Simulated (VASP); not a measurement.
VASP runs on Ta2N (space group P-3m1) share one base input (PBE GGA, plane waves, VASP's PBE PAW potentials (set 64)) and change the settings named in each case.

### INCAR
```
ALGO  =  Normal
EDIFF  =  1E-6
ENCUT  =  400
GGA  =  PE
ISIF  =  2
ISMEAR  =  0
LASPH  =  .TRUE.
LCHARG  =  .FALSE.
LMAXMIX  =  6
LREAL  =  .FALSE.
LWAVE  =  .FALSE.
NELM  =  100
PREC  =  Accurate
SIGMA  =  0.05
SYSTEM  =  Ta2N
```

**POSCAR**
```
Ta2N
9.7192260
  0.3196060057   0.0000000000   0.0000000000
 -0.1598029514   0.2767869581   0.0000000000
  0.0000000000   0.0000000000   0.5000000000
Ta N
2 1
Direct
  0.6666670000   0.3333330000   0.7452900000
  0.3333330000   0.6666670000   0.2547100000
  0.0000000000   0.0000000000   0.0000000000
```

KPOINTS:
```
Automatic mesh
0
Gamma
12 12 7
0 0 0
```

POTCAR, in this order: Ta_pv N (PBE.64 set). Program: vasp_std.

```
change                                                                                                                          E(σ→0) (eV/atom)  pressure (GPa)  largest force (eV/Å)  −TS (eV)
------------------------------------------------------------------------------------------------------------------------------  ----------------  --------------  --------------------  --------
base run                                                                                                                                -11.4609           -0.95                 0.028   -0.0013
GGA = PS                                                                                                                                -12.1573           -8.85                 0.295   -0.0015
GGA_COMPAT = .FALSE., LNONCOLLINEAR = .TRUE., LSORBIT = .TRUE., MAGMOM = 0.0 0.0 0.0 0.0 0.0 0.0 0.0 0.0 0.0, program vasp_ncl          -11.9212           -0.62                 0.027   -0.0014
KPOINTS 3×3×2 Γ-centred mesh                                                                                                                   …               …                     …         …
LDAU = .TRUE., LDAUJ = 0 0, LDAUL = 2 -1, LDAUTYPE = 2, LDAUU = 7.0 0                                                                          …               …                     …         …
```

Problem. Some entries are withheld; supply them.

Solution. 
- LDAU = .TRUE., LDAUJ = 0 0, LDAUL = 2 -1, LDAUTYPE = 2, LDAUU = 7.0 0, E(σ→0) (eV/atom): -7.3659
- LDAU = .TRUE., LDAUJ = 0 0, LDAUL = 2 -1, LDAUTYPE = 2, LDAUU = 7.0 0, pressure (GPa): 19.91
- LDAU = .TRUE., LDAUJ = 0 0, LDAUL = 2 -1, LDAUTYPE = 2, LDAUU = 7.0 0, largest force (eV/Å): 0.948
- LDAU = .TRUE., LDAUJ = 0 0, LDAUL = 2 -1, LDAUTYPE = 2, LDAUU = 7.0 0, −TS (eV): -0.0020
- KPOINTS 3×3×2 Γ-centred mesh, E(σ→0) (eV/atom): -11.2959
- KPOINTS 3×3×2 Γ-centred mesh, pressure (GPa): 2.35
- KPOINTS 3×3×2 Γ-centred mesh, largest force (eV/Å): 1.831
- KPOINTS 3×3×2 Γ-centred mesh, −TS (eV): -0.0038

A U of 7 eV is unphysically large for the broad Ta 5d bands of this metal, so that row shows what a poor setting does, not a better description. The 3×3×2 mesh is far too coarse for a metal, and its changes from the base run are sampling errors. Energies of different potentials or functionals have different zeros. At this cut-off the stress carries a Pulay error, which pulls relaxed volumes low.

The structure comes from a computed database's Ta2N entry; how it stands against other phases isn't given here. The cell was not relaxed at this level, and it may have been scaled. The electron count is odd and the run is not spin-polarised, which forces a metal.
